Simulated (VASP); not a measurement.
# Hf3SnS4 (F-43m) in VASP: further runs, part 2 of 2

VASP 6.6.1.

## Step 3: Relaxation of cell and atoms, PBE

This run uses another cell than the first one, of 25.07 Å³/atom, 1.038 times its volume.

The input, INCAR:

```
SYSTEM = Hf3SnS4
ALGO = Fast
EDIFF = 1E-4
EDIFFG = -0.08
ENCUT = 520
GGA = PE
IBRION = 2
ISIF = 3
ISMEAR = 0
LASPH = .True.
LCHARG = .False.
LREAL = .False.
LWAVE = .False.
NELM = 60
NSW = 24
PREC = Normal
SIGMA = 0.15
```

The input, KPOINTS:

```
k-points
0
Gamma
  3 3 3
  0 0 0
```

The input, POSCAR:

```
Hf3SnS4
1.0
    5.8538229500      0.0000000000      0.0000000000
    0.0000000000      5.8538229500      0.0000000000
    0.0000000000      0.0000000000      5.8538229500
Hf Sn S
3 1 4
Direct
    0.5000000000      0.0000000000      0.0000000000
    0.0000000000      0.0000000000      0.5000000000
    0.0000000000      0.5000000000      0.0000000000
    0.0000000000      0.0000000000      0.0000000000
    0.2443128800      0.7556871200      0.7556871200
    0.7556871200      0.7556871200      0.2443128800
    0.7556871200      0.2443128800      0.7556871200
    0.2443128800      0.2443128800      0.2443128800
```

Potentials or basis: VASP PAW PBE potentials, release 64 (Hf_pv, Sn_d, S).

The run is started by

```console
$ cat potpaw_PBE.64/Hf_pv/POTCAR potpaw_PBE.64/Sn_d/POTCAR potpaw_PBE.64/S/POTCAR > POTCAR
$ mpirun -np 1 vasp_std > vasp.out
```

It took 2.6 min on 1 thread of Intel Xeon Platinum 8488C (Sapphire Rapids), shared host; peak memory 0.23 GiB.

Results (log left out):

| Property | Result |
| --- | --- |
| Free energy | -56.3227 eV |
| Relaxed volume | 22.04 Å³/atom |
| Relaxed cell | a = 5.608 Å, b = 5.608 Å, c = 5.608 Å, α = 90.00°, β = 90.00°, γ = 90.00° |
| Space group after relaxing (to 0.05 Å) | P-43m (No. 215) |
| Energy gained by relaxing | 658.7 meV/atom |
| Ionic steps | 9 |
| Pressure after relaxing | 0.0 GPa |
| Largest force after relaxing | 0.013 eV/Å |
| Band gap on the k mesh | 0.63 eV, indirect (least direct gap 0.91 eV) |

Forces in eV/Å, atoms in the order of the input:
```
Hf   0.000  0.000  0.000
Hf   0.000  0.000  0.000
Hf   0.000  0.000  0.000
Sn   0.000  0.000  0.000
S   -0.007  0.007  0.007
S    0.007  0.007 -0.007
S    0.007 -0.007  0.007
S   -0.007 -0.007 -0.007
```

Step by step:
| step | energy change (eV) | largest force (eV/Å) | pressure (GPa) | volume (Å³) |
| --- | --- | --- | --- | --- |
| 1 | 0.0000 | 4.4371 | 7.02 | 200.59 |
| 2 | -2.1541 | 1.1883 | -8.74 | 234.23 |
| 3 | -2.2349 | 1.6818 | -7.02 | 228.77 |
| 4 | -4.1372 | 0.9817 | -6.31 | 206.43 |
| 5 | -5.2233 | 0.5108 | -1.89 | 178.47 |
| 6 | -5.2266 | 0.3220 | -2.33 | 180.92 |
| 7 | -5.2284 | 0.3847 | -2.37 | 180.03 |
| 8 | -5.1943 | 0.5239 | 3.58 | 171.56 |
| 9 | -5.2694 | 0.0127 | 0.01 | 176.34 |

Final structure:
```
Hf Sn S
1.0
     5.60772    0.00000    0.00000
     0.00000    5.60772    0.00000
     0.00000    0.00000    5.60772
Hf Sn S
3 1 4
Direct
  0.50000 0.00000 0.00000
  0.00000 0.00000 0.50000
  0.00000 0.50000 0.00000
  0.00000 0.00000 0.00000
  0.29973 0.70027 0.70027
  0.70027 0.70027 0.29973
  0.70027 0.29973 0.70027
  0.29973 0.29973 0.29973
```

Levels at points of the mesh, in eV from the valence-band top:
```tsv
k point	band 30	band 31	band 32	band 33	band 34	band 35	band 36	band 37	band 38	band 39
(0.00, 0.00, 0.00)	-2.31	-2.31	-0.98	-0.98	-0.98	1.26	1.42	1.42	2.16	2.16
```

Caveat: spin-orbit coupling is left out, which moves the levels of the heavy elements; an odd mesh through Γ misses points on the zone boundary, where band edges often lie; the relaxation stopped at a loose force limit of 0.08 eV/Å, so its end isn't a converged minimum.

## Step 4: Relaxation of cell and atoms, PBE

This run uses another cell than the first one, of 27.15 Å³/atom, 1.124 times its volume.

INCAR is that of step 3.

KPOINTS is that of step 3.

The input, POSCAR:

```
Hf3SnS4
1.0
    6.0110081000      0.0000000000      0.0000000000
    0.0000000000      6.0110081000      0.0000000000
    0.0000000000      0.0000000000      6.0110081000
Hf Sn S
3 1 4
Direct
    0.0000000000      0.5000000000      0.5000000000
    0.5000000000      0.0000000000      0.5000000000
    0.5000000000      0.5000000000      0.0000000000
    0.0000000000      0.0000000000      0.0000000000
    0.5000000000      0.5000000000      0.5000000000
    0.5000000000      0.0000000000      0.0000000000
    0.0000000000      0.5000000000      0.0000000000
    0.0000000000      0.0000000000      0.5000000000
```

The run is started by

```console
$ cat potpaw_PBE.64/Hf_pv/POTCAR potpaw_PBE.64/Sn_d/POTCAR potpaw_PBE.64/S/POTCAR > POTCAR
$ mpirun -np 1 vasp_std > vasp.out
```

It took 90 s on 1 thread of Intel Xeon Platinum 8488C (Sapphire Rapids), shared host; peak memory 0.23 GiB.

The run converged. Its results:

* Free energy: -55.7439 eV
* Relaxed volume: 18.63 Å³/atom
* Relaxed cell: a = 5.302 Å, b = 5.302 Å, c = 5.302 Å, α = 90.00°, β = 90.00°, γ = 90.00°
* Space group after relaxing (to 0.05 Å): Pm-3m (No. 221)
* Energy gained by relaxing: 645.4 meV/atom
* Ionic steps: 3
* Pressure after relaxing: -0.3 GPa
* Band gap on the k mesh: none (metal or under the smearing width)

Step by step:
```
step  energy change (eV)  largest force (eV/Å)  pressure (GPa)  volume (Å³)
   1              0.0000                0.0000          -16.41       217.19
   2             -4.9818                0.0000            7.10       140.97
   3             -5.1632                0.0000           -0.28       149.06
```

Final structure:
```
CELL_PARAMETERS angstrom
5.30212 0.00000 0.00000
0.00000 5.30212 0.00000
0.00000 0.00000 5.30212
ATOMIC_POSITIONS crystal
Hf 0.00000 0.50000 0.50000
Hf 0.50000 0.00000 0.50000
Hf 0.50000 0.50000 0.00000
Sn 0.00000 0.00000 0.00000
S 0.50000 0.50000 0.50000
S 0.50000 0.00000 0.00000
S 0.00000 0.50000 0.00000
S 0.00000 0.00000 0.50000
```

Levels at points of the mesh, in eV from the Fermi level:
```csv
k point,band 30,band 31,band 32,band 33,band 34,band 35,band 36,band 37,band 38,band 39
"(0.00, 0.00, 0.00)",-3.81,-3.81,-2.86,-2.86,-2.86,-0.45,-0.45,-0.45,-0.11,-0.11
```

Caveat: the volume moved by over 15 % at a fixed basis, so the end points are rough; the relaxation stopped at a loose force limit of 0.08 eV/Å, so its end isn't a converged minimum. Spin-orbit coupling is left out, which matters for the levels of Hf.

## Step 5: Relaxation of cell and atoms, PBE

This run uses another cell than the first one, of 20.30 Å³/atom, 0.840 times its volume.

INCAR is that of step 4.

The input, KPOINTS:

```
k-points
0
Gamma
  4 4 1
  0 0 0
```

The input, POSCAR:

```
Hf3SnS4
1.0
    3.2085716000      0.0000000000      0.0000000000
    0.0000000000      3.2085716000      0.0000000000
    0.0000000000      0.0000000000     15.7716056400
Hf Sn S
3 1 4
Direct
    0.5000000000      0.5000000000      0.2561091800
    0.5000000000      0.5000000000      0.5000000000
    0.5000000000      0.5000000000      0.7438908200
    0.5000000000      0.5000000000      0.0000000000
    0.0000000000      0.0000000000      0.8634241200
    0.0000000000      0.0000000000      0.1365758800
    0.0000000000      0.0000000000      0.3780686600
    0.0000000000      0.0000000000      0.6219313400
```

The run is started by

```console
$ cat potpaw_PBE.64/Hf_pv/POTCAR potpaw_PBE.64/Sn_d/POTCAR potpaw_PBE.64/S/POTCAR > POTCAR
$ mpirun -np 1 vasp_std > vasp.out
```

Wall time 4.6 min (1 thread of Intel Xeon Platinum 8488C (Sapphire Rapids), shared host); peak memory 0.2 GiB.

Results (log left out):

* Free energy: -58.2622 eV
* Relaxed volume: 18.41 Å³/atom
* Relaxed cell: a = 3.219 Å, b = 3.219 Å, c = 14.214 Å, α = 90.00°, β = 90.00°, γ = 90.00°
* Space group after relaxing (to 0.05 Å): P4/mmm (No. 123)
* Energy gained by relaxing: 500.5 meV/atom
* Ionic steps: 19
* Pressure after relaxing: 0.0 GPa
* Largest force after relaxing: 0.039 eV/Å
* Band gap on the k mesh: none (metal or under the smearing width)

Forces on the atoms (eV/Å):
```
Hf   0.000  0.000 -0.031
Hf   0.000  0.000  0.000
Hf   0.000  0.000  0.031
Sn   0.000  0.000  0.000
S    0.000  0.000  0.039
S    0.000  0.000 -0.039
S    0.000  0.000  0.006
S    0.000  0.000 -0.006
```

Stress tensor (GPa, compression positive):
```
 0.13  0.00  0.00
 0.00  0.13  0.00
 0.00  0.00 -0.31
```

The path:
| step | energy change (eV) | largest force (eV/Å) | pressure (GPa) | volume (Å³) |
| --- | --- | --- | --- | --- |
| 1 | 0.0000 | 3.2439 | -10.25 | 162.37 |
| 2 | -3.1042 | 1.5223 | 7.72 | 132.80 |
| 3 | -3.1061 | 1.5735 | 7.29 | 133.25 |
| 4 | -3.4571 | 0.4523 | -0.99 | 142.18 |
| 5 | -3.4965 | 0.6406 | 0.85 | 139.89 |
| 6 | -3.6056 | 0.6178 | -0.62 | 142.11 |
| 7 | -3.6576 | 0.5566 | -1.90 | 144.35 |
| 8 | -3.7317 | 0.5767 | 0.53 | 142.24 |
| 9 | -3.7570 | 0.7465 | 3.58 | 139.97 |
| 10 | -3.7846 | 0.7406 | 3.75 | 140.10 |
| 11 | -3.8556 | 0.6622 | 4.24 | 140.50 |
| 12 | -3.8944 | 0.4965 | 5.30 | 141.28 |
| 13 | -3.9855 | 0.3505 | 1.45 | 145.78 |
| 14 | -3.9923 | 0.3368 | 0.34 | 147.53 |
| 15 | -3.9920 | 0.3410 | -0.09 | 147.80 |
| 16 | -3.9921 | 0.3348 | 0.00 | 147.66 |
| 17 | -3.9963 | 0.2674 | -0.01 | 147.59 |
| 18 | -4.0034 | 0.0873 | 0.02 | 147.40 |
| 19 | -4.0040 | 0.0395 | -0.02 | 147.31 |

Final structure:
```
Hf Sn S
1.0
     3.21935    0.00000    0.00000
     0.00000    3.21935    0.00000
     0.00000    0.00000   14.21368
Hf Sn S
3 1 4
Direct
  0.50000 0.50000 0.27048
  0.50000 0.50000 0.50000
  0.50000 0.50000 0.72952
  0.50000 0.50000 0.00000
  0.00000 0.00000 0.82173
  0.00000 0.00000 0.17827
  0.00000 0.00000 0.39244
  0.00000 0.00000 0.60756
```

Levels at points of the mesh, in eV from the Fermi level:
```
           k point  band 33  band 34  band 35  band 36  band 37  band 38
(0.00, 0.00, 0.00)    -1.93    -1.55    -0.35     0.72     1.53     2.83
(0.50, 0.00, 0.00)    -1.33    -0.94    -0.66     1.23     1.79     2.13
(0.50, 0.50, 0.00)    -1.25    -1.16    -0.67     1.36     1.36     1.79
```

Caveat: the k mesh is coarse (spacing up to 0.49 Å⁻¹), so the values aren't converged; the relaxation stopped at a loose force limit of 0.08 eV/Å, so its end isn't a converged minimum.

## Step 6: Summary

| k mesh | mesh quality | gap on the mesh (eV) | pressure (GPa) | relaxed volume (Å³/atom) | largest force (eV/Å) |
| --- | --- | --- | --- | --- | --- |
| 3 × 3 × 3 | coarse | none | 0.2 | 41.52 | 0.05 |
| 3 × 3 × 3 | not flagged | none | -0.3 | 18.63 | - |
| 4 × 4 × 1 | coarse | none | 0.0 | 18.41 | 0.04 |

Alike in all rows: task relaxation of cell and atoms; level PBE; potentials or basis VASP PAW PBE potentials, release 64 (Hf_pv, Sn_d, S); no spin polarisation; cell relaxed; cutoff (eV) 520; smearing gaussian 0.15 eV.

Caveats: some runs use coarse meshes; the relaxation stopped at a loose force limit of 0.08 eV/Å, so its end isn't a converged minimum; the volume moved by over 15 % at a fixed basis, so the end points are rough (some runs).

Total energies depend on the potentials used, so only differences within one code and one set of settings carry meaning.
